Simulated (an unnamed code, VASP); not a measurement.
# PtSe2: VASP beside the unnamed code, part 2 of 2

Aim: how closely do two programs agree when they are given the same cell, functional and k mesh? The cell is taken from a series of runs on this material, whose earlier steps may have relaxed, scaled, displaced or heated it; both programs get it as it stands.

VASP 6.6.1 and the unnamed code.

So far: Starting point; VASP: single point, LDA, spin-orbit coupling.

## (3) the unnamed code: single point, LDA, spin-orbit coupling

Level of this step: the unnamed code beside VASP: Kohn-Sham DFT, plane waves, LDA, spin-orbit coupling (unnamed code).

The unnamed code runs on its fully relativistic PAW (standard-fr) files.

The same cell, functional (in two slightly different forms), mesh and smearing now go to the unnamed code, which takes its cutoff from its data sets.

Contents of input.yaml:

```yaml
crystal:
  lattice:
    - [3.707607627, 0.0, 0.0]
    - [-1.8538038135, 3.2108823923, 0.0]
    - [0.0, 0.0, 37.9]
  atoms:
    - { symbol: Pt, position: [0.0, 0.0, 0.4372229916] }
    - { symbol: Se, position: [0.3333333333, 0.6666666667, 0.4704686262] }
    - { symbol: Se, position: [0.6666666667, 0.3333333333, 0.4032455286] }
    - { symbol: Pt, position: [0.0, 0.0, 0.5627770084] }
    - { symbol: Se, position: [0.3333333333, 0.6666666667, 0.5967544714] }
    - { symbol: Se, position: [0.6666666667, 0.3333333333, 0.5295313738] }
  periodic: [true, true, false]
kpoints:
  mp_grid: { grid: [6, 6, 1] }
  band_path:
    path:
      - [0.0, 0.0, 0.0]
      - [0.5, 0.0, 0.0]
      - [0.3333333333, 0.3333333333, 0.0]
      - [0.1, 0.0, 0.0]
      - [0.25, 0.0, 0.0]
      - [0.1, 0.1, 0.0]
    npoints: 1
hamiltonian:
  xc: lda
scf:
  occupations: { method: fermi_dirac, width: 0.02 }
  n_extra_bands: 12
magnetization:
  noncollinear: true
  spin_orbit: true
output:
  eigenvalues: true
  forces: true
  stress: true
```

Launch:

```console
> dft run input.yaml --threads 3 --pin off --max-ram 92160MiB --backend cuda --events-out ev --progress --plain --runs-dir out --devices 1 --max-vram 13GiB
```

Numbers of over 12 decimals in the logs are rounded to 6 here.

Log:

```text
scf.n_extra_bands = 12 over 100 filled bands (N_el = 100.0): the run solves 112 bands
GPUs: using 1 of 1 available (devices: 1).
Engine: dft, x86_64-unknown-linux-gnu
Pseudopotentials: kind: paw_fr
Pseudopotential: Pt, paw_fr, valence charge 18, recommended cutoff 420 eV (normal), Pt.paw#standard-fr
Pseudopotential: Se, paw_fr, valence charge 16, recommended cutoff 420 eV (normal), Se.paw#standard-fr
Functional definition: SPW92
  exchange = slater_x
  correlation = pw_c
non-collinear run that drives no moment, with spin-orbit: no starting moment large enough to seed its density (crystal.atoms[].spin), no starting occupations that ask for one, no magnetisation constraint and no magnetic field, so the semilocal B_xc is pinned to zero
device memory: the entry about to start is reckoned to put 7.9 GiB on a device that reports 37.2 GiB free (of which the cap on the GPU budget leaves the run 13.0 GiB)
GPU FFT provider: cuFFT
GPU libraries: cuBLAS 13.8.2, cuFFT 12.4.0, cuSOLVER 12.3.4
Crystal: 6 atoms, lattice volume = 451.188 Å³
Basis set: ecut = 420 eV, 8827 PW (Γ)
Bands: 112, of which v1, the nominal top of the filled ones, is band 100 counted from 1 (99 counted from 0)
Symmetry: 12 space group operations + 12 with time reversal
Magnetic group: BNS 164.86 (UNI 1316), of the structure as read, at distance tolerance 7.7e-5 Å
k-points: 7 of 36
Projection manifold: j_resolved (fully-relativistic pseudo-atomic orbitals)
Non-local potential: Pt, projectors of the file, l = 0: 3, l = 1: 4, l = 2: 4, l = 3: 2
Non-local potential: Se, projectors of the file, l = 0: 2, l = 1: 4, l = 2: 6, l = 3: 2
PAW form: soft (Blöchl's): semilocal exchange-correlation on the pseudo side does not see the compensation charge
PAW frozen core: Pt, regenerated for the run's functional, and the local potential with it (the file was generated under x = pbe(κ = 0.804, μ = 0.219515), c = pbe(β = 0.066725))
PAW frozen core: Se, regenerated for the run's functional, and the local potential with it (the file was generated under x = pbe(κ = 0.804, μ = 0.219515), c = pbe(β = 0.066725))
PAW one-centre angular grid: Pt, 590 points (default); XC on 64 Gauss nodes
PAW one-centre angular grid: Se, 590 points (default); XC on 64 Gauss nodes
Initial density: superposition of atomic densities (neutral atoms: chi_scale 0, normalization atom)
Initial wavefunctions: pseudopotential atomic-orbital guess
GPU buffer pool allocated for 160000 grid points (all kernels)
GPU transforms: local potential and band sums: pruned to the plane-wave sphere, on 25×25×256
Functional: x = slater, c = lda
SCF iter   1: F=—  HF=-46094.210487 eV  |F-HF|=—  |Δ(HF+E_count)|=         —  Δρ=4.34e-2  dr2=8.95e0  dr2_m=0.00e0 (ungated)  ethr=3.10e-3  |M|=0.00e0 ∫|m|=0.00e0 μB  |m|>n=0.0e0 m-floor=0.0e0 τ_xc=0.0e0  β_m=0.30  ⟨swp⟩=13.4  Hψ=2465  notcnv=0
preconditioner: auto → Resta (q_TF=auto, 2.122 Å⁻¹)  ε∞=2.9  [insulator: Δε(μ)=1.086 eV  Ē_g=8.405 eV  σ=0.020 eV  W_gap=1.00  n_scr=78 (ndim 8)  ℏωp=11.6 eV  f_vac=0.717  D(μ)=0.00/eV (n_scr^D=0)  ε∞_Penn≈2.9  vacuum switching on, ρ_ref=5.1e-3 e/Å³]
spin=Noncollinear: Resta preconditioning applied to the charge; magnetization (m_x, m_y, m_z) channels mix plain (no charge-response kernel on spin).
SCF iter   2: F=—  HF=-46092.552353 eV  |F-HF|=—  |Δ(HF+E_count)|=    1.66e0  Δρ=1.63e-2  dr2=4.52e-1  dr2_m=0.00e0 (ungated)  ethr=3.10e-3  |M|=0.00e0 ∫|m|=0.00e0 μB  |m|>n=0.0e0 m-floor=0.0e0 τ_xc=0.0e0  β_m=0.31  ⟨swp⟩=3.3  Hψ=782  notcnv=0  defer=28
SCF iter   3: F=—  HF=-46092.467167 eV  |F-HF|=—  |Δ(HF+E_count)|=   8.52e-2  Δρ=1.11e-2  dr2=2.12e-1  dr2_m=0.00e0 (ungated)  ethr=4.52e-4  |M|=0.00e0 ∫|m|=0.00e0 μB  |m|>n=0.0e0 m-floor=0.0e0 τ_xc=0.0e0  β_m=0.64  ⟨swp⟩=2.1  Hψ=575  notcnv=0  defer=28
SCF iter   4: F=—  HF=-46092.431217 eV  |F-HF|=—  |Δ(HF+E_count)|=   3.60e-2  Δρ=2.63e-3  dr2=2.48e-1  dr2_m=0.00e0 (ungated)  ethr=2.12e-4  |M|=0.00e0 ∫|m|=0.00e0 μB  |m|>n=0.0e0 m-floor=0.0e0 τ_xc=0.0e0  β_m=0.47  ⟨swp⟩=3.0  Hψ=711  notcnv=0  defer=28
SCF iter   5: F=—  HF=-46092.410797 eV  |F-HF|=—  |Δ(HF+E_count)|=   2.04e-2  Δρ=6.60e-4  dr2=5.63e-3  dr2_m=0.00e0 (ungated)  ethr=2.12e-4  |M|=0.00e0 ∫|m|=0.00e0 μB  |m|>n=0.0e0 m-floor=0.0e0 τ_xc=0.0e0  β_m=0.52  ⟨swp⟩=3.0  Hψ=606  notcnv=0  defer=28
SCF iter   6: F=—  HF=-46092.409338 eV  |F-HF|=—  |Δ(HF+E_count)|=   1.46e-3  Δρ=2.56e-4  dr2=1.32e-3  dr2_m=0.00e0 (ungated)  ethr=5.63e-6  |M|=0.00e0 ∫|m|=0.00e0 μB  |m|>n=0.0e0 m-floor=0.0e0 τ_xc=0.0e0  β_m=0.58  ⟨swp⟩=3.9  Hψ=959  notcnv=0  defer=28
SCF iter   7: F=—  HF=-46092.407596 eV  |F-HF|=—  |Δ(HF+E_count)|=   1.74e-3  Δρ=1.07e-4  dr2=1.20e-4  dr2_m=0.00e0 (ungated)  ethr=1.32e-6  |M|=0.00e0 ∫|m|=0.00e0 μB  |m|>n=0.0e0 m-floor=0.0e0 τ_xc=0.0e0  β_m=0.68  ⟨swp⟩=2.3  Hψ=520  notcnv=0  defer=28
SCF iter   8: F=—  HF=-46092.408010 eV  |F-HF|=—  |Δ(HF+E_count)|=   4.14e-4  Δρ=2.10e-5  dr2=2.78e-6  dr2_m=0.00e0 (ungated)  ethr=1.20e-7  |M|=0.00e0 ∫|m|=0.00e0 μB  |m|>n=0.0e0 m-floor=0.0e0 τ_xc=0.0e0  β_m=0.73  ⟨swp⟩=2.9  Hψ=559  notcnv=0  defer=28
SCF iter   9: F=—  HF=-46092.408053 eV  |F-HF|=—  |Δ(HF+E_count)|=   4.26e-5  Δρ=4.65e-6  dr2=1.95e-7  dr2_m=0.00e0 (ungated)  ethr=2.78e-9  |M|=0.00e0 ∫|m|=0.00e0 μB  |m|>n=0.0e0 m-floor=0.0e0 τ_xc=0.0e0  β_m=0.86  ⟨swp⟩=3.4  Hψ=844  notcnv=0  defer=28
SCF iter  10: F=-46092.408053 eV  HF=-46092.408053 eV  |F-HF|=3.27e-8  |Δ(HF+E_count)|=   2.15e-7  Δρ=2.34e-6  dr2=5.04e-8  dr2_m=0.00e0 (ungated)  ethr=1.00e-10  |M|=0.00e0 ∫|m|=0.00e0 μB  |m|>n=0.0e0 m-floor=0.0e0 τ_xc=0.0e0  ⟨swp⟩=18.3  Hψ=2212  notcnv=0
SCF 1 converged in 10 iterations: F = -46092.408053 eV  dr2 = 5.04e-8
  greatest PAW one-centre occupation: 1.000 electrons in one spin orbital (limit 2), on the Pt atom at site 3 (counted from 0), in its partial waves of l = 0
device memory: the entry about to start is reckoned to put 5.1 GiB on a device that reports 34.6 GiB free (of which the cap on the GPU budget leaves the run 13.0 GiB)
NSCF: frozen V_eff on 6 k-points
SCF converged after 10 iterations
Magnetization: |M| = 0.0000 μB,  M = (+0.0000, +0.0000, +0.0000) μB
Absolute magnetization: 0.0000 μB (∫|m|)
  site 0: m = (+0.0000, +0.0000, +0.0000) μB, |m| = 0.0000 μB  (R = 1.02 Å)
  site 1: m = (+0.0000, +0.0000, +0.0000) μB, |m| = 0.0000 μB  (R = 1.02 Å)
  site 2: m = (+0.0000, +0.0000, +0.0000) μB, |m| = 0.0000 μB  (R = 1.03 Å)
  site 3: m = (+0.0000, +0.0000, +0.0000) μB, |m| = 0.0000 μB  (R = 1.02 Å)
  site 4: m = (+0.0000, +0.0000, +0.0000) μB, |m| = 0.0000 μB  (R = 1.03 Å)
  site 5: m = (+0.0000, +0.0000, +0.0000) μB, |m| = 0.0000 μB  (R = 1.02 Å)
Free energy (F): -46092.408053 eV
Harris-Foulkes:  -46092.408053 eV  (|F-HF|=3.27e-8)
Internal energy: -46092.408053 eV  (E = F + TS)
E sigma→0 (E₀):  -46092.408053 eV
Entropy (-TS):   -0.000000 eV (-0.000 meV/atom)
Fermi energy:    -4.911686 eV
--- Per-component energies (eV) ---
  E_band       = -3759.105393
  E_kinetic    = 1755.108301
  E_local      = -502693.330213  (includes V_loc(G=0)·N_el)
  E_nonlocal   = -1962.774552
  E_hartree    = 249938.443571
  E_xc         = -937.212207
  E_vxc        = -1002.291377  (∫ρ·V_xc dr)
  E_paw        = -25717.616429  (= ΣΔE_a)
  E_vpaw       = 267.265055  (= ΣTr[D̂ρ^β])
  E_aug_tail   = -0.002121  (compensation charges beyond the density's cutoff)
  E_ewald      = 233515.134311
  E_core_change = 9.841284  (= ΣΔE_core)
  E_smearing   = -0.000000  (= −TS)
  E_closure    = -0.000000  (closes the sum)
  Σ components = -46092.408053   (vs F -46092.408053, Δ=0.00e0)
--- Forces (eV/Å), atoms counted from 1 ---
  atom   1  Pt     0.00000000     0.00000000    -0.02071697
  atom   2  Se     0.00000000     0.00000000     0.00815995
  atom   3  Se     0.00000000    -0.00000000    -0.00849210
  atom   4  Pt     0.00000000    -0.00000000     0.02071697
  atom   5  Se     0.00000000     0.00000000     0.00849210
  atom   6  Se    -0.00000000    -0.00000000    -0.00815995
  max |Σ_I F_I| component: 5.78e-18 eV/Å
--- 2D stress c σ (N/m, compression-positive) ---
        0.026867       0.000000       0.000000
        0.000000       0.026867       0.000000
        0.000000       0.000000       0.000000
  P = ½ c Tr σ = 0.0269 N/m
--- Band table (eV; the first three rows and the last of 7) ---
  k-point 0: bands = [... 96 lower, -5.7563, -5.7563, -5.1898, -5.1898, -3.3585, -3.3585, -3.2901, -3.2901, ... 8 higher]
  k-point 1: bands = [... 96 lower, -5.9849, -5.9849, -5.3479, -5.3479, -4.1414, -4.1414, -3.8096, -3.8096, ... 8 higher]
  k-point 2: bands = [... 96 lower, -6.7215, -6.7215, -5.9074, -5.9074, -4.5150, -4.5150, -3.8028, -3.8028, ... 8 higher]
  k-point 6: bands = [... 96 lower, -6.8725, -6.8725, -6.7212, -6.7212, -4.6190, -4.6190, -4.5427, -4.5427, ... 8 higher]
```

Elapsed: 15 s, on 1 × NVIDIA H100 80GB HBM3 (shared by up to 6 runs) with 3 threads of AMD EPYC 7R13 (Zen 3), shared host; peak memory 1.3 GiB.

## (4) Differences

Known differences besides the potentials themselves: spin-orbit coupling enters by fully relativistic files in the unnamed code and inside the spheres in VASP; the unnamed code cuts the interaction across the vacuum, VASP repeats the sheet with a dipole correction (LDIPOL); the data sets hold 100 valence electrons in the unnamed code (on its fully relativistic PAW (standard-fr) files) and 44 in VASP; the cutoff is 420 eV in the unnamed code and 400 eV in VASP; VASP's log shows a relativistic correction to its local exchange, the unnamed code's none. Total energies have different zeros and are not compared.

Both answers:

| quantity | unnamed code | VASP | difference |
| --- | --- | --- | --- |
| gap on the k mesh (eV) | 0.571 | 0.544 | +0.027 |

Forces (eV/Å; atoms numbered as in POSCAR):

| atom | unnamed code x, y, z | VASP x, y, z |
| --- | --- | --- |
| Pt1 | 0.000, 0.000, -0.021 | 0.000, 0.000, -0.019 |
| Pt2 | 0.000, 0.000, 0.021 | 0.000, 0.000, 0.019 |
| Se3 | 0.000, 0.000, 0.008 | 0.000, 0.000, 0.063 |
| Se4 | 0.000, 0.000, -0.008 | 0.000, 0.000, -0.060 |
| Se5 | 0.000, 0.000, 0.008 | 0.000, 0.000, 0.060 |
| Se6 | 0.000, 0.000, -0.008 | 0.000, 0.000, -0.063 |

The forces differ by 25 meV/Å r.m.s., where the r.m.s. force is 0.008 eV/Å in the unnamed code and 0.030 eV/Å in VASP: the atoms lie near their places of rest in the unnamed code, so a percentage would say little (all taken over all components). A gap on the mesh is an upper bound, since the band edges may lie between its points. Where the cell holds vacuum, a pressure given here is an average over it and none of the material.

## (5) What the set-up changes

Further runs change the set-up of one program: the unnamed code's method, potentials or start, or VASP's data sets, cutoff or form of LDA. The table gives the unnamed code less VASP for each quantity, since a change that brings one quantity closer may part another.

| run | r.m.s. force difference (meV/Å) | gap on the k mesh (eV) |
| --- | --- | --- |
| as above | 25 | 0.027 |
| VASP with the data sets Pt and Se_sv_GW and a cutoff of 620 eV | 17 | 0.021 |

## (6) Results

```
r.m.s. force difference (single point, LDA, spin-orbit coupling) : 25 meV/Å
```

In words: The r.m.s. force difference is 25 meV/Å (single point, LDA, spin-orbit coupling), beyond the 12 meV/Å picked in this series as the mark of a large difference. The data sets hold unlike numbers of valence electrons (100 in the unnamed code and 44 in VASP), so part of the differences may come from the potentials. Single point, LDA, spin-orbit coupling, VASP with the data sets Pt and Se_sv_GW and a cutoff of 620 eV: r.m.s. force difference goes from 25 to 17 meV/Å. How closely two codes agree says nothing of how well the functional describes the real material.

[Lines on the potential files, build, host, timing and source positions are cut from VASP's logs without a mark.]

[Logs are printed without paths, hosts, clocks, repeated set-up lines and the standing remarks that a program may print on its own settings, such as how far it seeks lower states.]

[Hosts, paths, dates, database ids (printed as entryN), source tags and the programs' standing remarks are cut or masked in the printed files.]

[VASP runs that did not converge can be left out without a line of their own.]
